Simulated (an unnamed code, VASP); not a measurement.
**Two plane-wave programs on CsTa**

```
Cs Ta
1.0
     4.03935    0.00000    0.00000
     0.00000    4.03935    0.00000
     0.00000    0.00000    4.03935
Cs Ta
1 1
Direct
  0.00000 0.00000 0.00000
  0.50000 0.50000 0.50000
```

Alike in both runs: task density of states; functional r2SCAN; k mesh 8 × 8 × 8; no spin polarisation.

|  | VASP | unnamed code |
| --- | --- | --- |
| version | VASP 6.6.1 | unnamed code |
| potentials or method | VASP PAW PBE potentials, release 64 (Cs_sv, Ta_pv) | PAW plane waves |
| plane-wave cutoff (eV) | 520 | 500 |
| occupations | tetrahedron | fermi-dirac |
| valence electrons in the cell | 20 | 22 |

The unnamed code gave:

```
pressure (GPa) : -2.7
```

Problem. What did VASP give for the same quantities?

Solution. Pressure (GPa): -2.6.

The two sets of potentials don't hold the same shells in valence.

Caveats: the PAW data sets were made with another functional, which shifts forces and pressure a little (VASP); tetrahedron occupations give inexact forces and stress in metals. Spin-orbit coupling is left out, which matters for the levels of Cs, Ta.
